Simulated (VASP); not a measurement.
These are vdW-DF2, VASP's PBE PAW potentials (set 64) (plane waves; VASP) values and carry that method's errors.

The input files of a VASP run:

KPOINTS:
```
Automatic
0
gamma
 10 10 5
0 0 0
```

### POSCAR
```
TiSe2
1
    1.7987186455    -3.1154721589     0.0000000000
    1.7987186455     3.1154721589     0.0000000000
    0.0000000000     0.0000000000     6.2515689765
Ti Se
1 2
Direct
  0.0000000000   0.0000000000   0.0000000000
  0.3333330000   0.6666670000   0.2429123929
  0.6666670000   0.3333330000   0.7570876071
```

INCAR:
```
AGGAC = 0.0
ALGO = Normal
EDIFF = 1E-7
EDIFFG = -0.01
ENCUT = 520
GGA = ML
IBRION = 2
ISIF = 4
ISMEAR = 1
LASPH = .TRUE.
LCHARG = .FALSE.
LMAXMIX = 4
LREAL = .FALSE.
LUSE_VDW = .TRUE.
LWAVE = .FALSE.
NELM = 100
NSW = 30
PREC = Accurate
SIGMA = 0.1
SYSTEM = TiSe2
ZAB_VDW = -1.8867
```

POTCAR, in this order: Ti_sv Se (PBE.64 set). Program: vasp_std.

**Question.** Predict the energy per atom (σ→0), band gap (on the k-mesh).

**Answer.** 
```yaml
energy per atom (σ→0): -352.5 kJ/mol-atom
band gap (on the k-mesh): none (metal, semimetal or under 0.01 eV)
```

File OSZICAR:
```
...
DAV:   3    -0.109627890360E+02    0.13441E-01   -0.14225E-01  2648   0.242E+00    0.394E-01
DAV:   4    -0.109596228439E+02    0.31662E-02   -0.15092E-02  2360   0.791E-01    0.849E-02
DAV:   5    -0.109595574277E+02    0.65416E-04   -0.75210E-04  1984   0.232E-01    0.325E-02
DAV:   6    -0.109595523051E+02    0.51226E-05   -0.64367E-05  2496   0.692E-02    0.108E-02
DAV:   7    -0.109595517655E+02    0.53961E-06   -0.77624E-06  2240   0.221E-02    0.384E-03
DAV:   8    -0.109595520464E+02   -0.28092E-06   -0.11031E-06  2168   0.101E-02    0.154E-03
DAV:   9    -0.109595520663E+02   -0.19901E-07   -0.72267E-08  1152   0.246E-03
   5 F= -.10959552E+02 E0= -.10959446E+02  d E =-.780786E-02
```

The compound is TiSe2 in the 1T layered structure. This cell is one point of a volume scan, at 0.94 of the reference volume. Symmetry was kept, so distortions that lower it aren't found.
